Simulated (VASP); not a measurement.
Here is the system:

```
CELL_PARAMETERS angstrom
      0.00000     2.69851     2.69851
      2.69851     0.00000     2.69851
      2.69851     2.69851     0.00000
ATOMIC_POSITIONS crystal
  Si 0.25000 0.25000 0.25000
  Si 0.75000 0.75000 0.75000
  Ni 0.00000 0.00000 0.00000
```

Method: PBEsol GGA, VASP's PBE PAW potentials (set 64) (plane waves; VASP). Run with 480 eV cut-off, 14×14×14 Γ-centred mesh, first-order Methfessel-Paxton smearing of 0.10 eV, potentials Si Ni.

Each row applies one change to this cell, which was relaxed at other settings and keeps the small stress of the first row; at a fixed cut-off the stress holds a Pulay part, so it need not integrate to ΔE exactly. Stress is in GPa, positive when the cell is compressed.

```
change                                    ΔE (meV/atom)    σxx    σyy    σzz  largest shear component, with its sign (GPa)  largest force (eV/Å)
----------------------------------------  -------------  -----  -----  -----  --------------------------------------------  --------------------
none                                                0.0  -0.34  -0.34  -0.34                                          0.00                 0.000
biaxial strain of +0.5 % in the xy plane            0.9  -1.94  -1.94  -1.71                                          0.00                 0.000
biaxial strain of -0.5 % in the xy plane            0.4   1.34   1.34   1.09                                          0.00                 0.000
biaxial strain of +1.0 % in the xy plane              ?      ?      ?      ?                                             ?                     ?
biaxial strain of -1.0 % in the xy plane            2.3   3.12   3.12   2.58                                          0.00                 0.000
biaxial strain of -1.5 % in the xy plane              ?      ?      ?      ?                                             ?                     ?
biaxial strain of -2.0 % in the xy plane           10.3   6.84   6.84   5.88                                          0.00                 0.000
biaxial strain of -2.5 % in the xy plane           16.6   8.83   8.83   7.63                                          0.00                 0.000
```

Task: Fill in the missing entries.

Result: 
- biaxial strain of -1.5 % in the xy plane, ΔE (meV/atom): 5.5
- biaxial strain of -1.5 % in the xy plane, σxx: 4.96
- biaxial strain of -1.5 % in the xy plane, σyy: 4.96
- biaxial strain of -1.5 % in the xy plane, σzz: 4.18
- biaxial strain of -1.5 % in the xy plane, largest shear component, with its sign (GPa): 0.00
- biaxial strain of -1.5 % in the xy plane, largest force (eV/Å): 0.000
- biaxial strain of +1.0 % in the xy plane, ΔE (meV/atom): 3.1
- biaxial strain of +1.0 % in the xy plane, σxx: -3.49
- biaxial strain of +1.0 % in the xy plane, σyy: -3.49
- biaxial strain of +1.0 % in the xy plane, σzz: -3.03
- biaxial strain of +1.0 % in the xy plane, largest shear component, with its sign (GPa): 0.00
- biaxial strain of +1.0 % in the xy plane, largest force (eV/Å): 0.000

Failed runs are left out, and for metals the shear rows, which the mesh's noise covers.

The compound is NiSi2 in the fluorite structure. The run is not spin-polarised, so no magnetic state was tried.
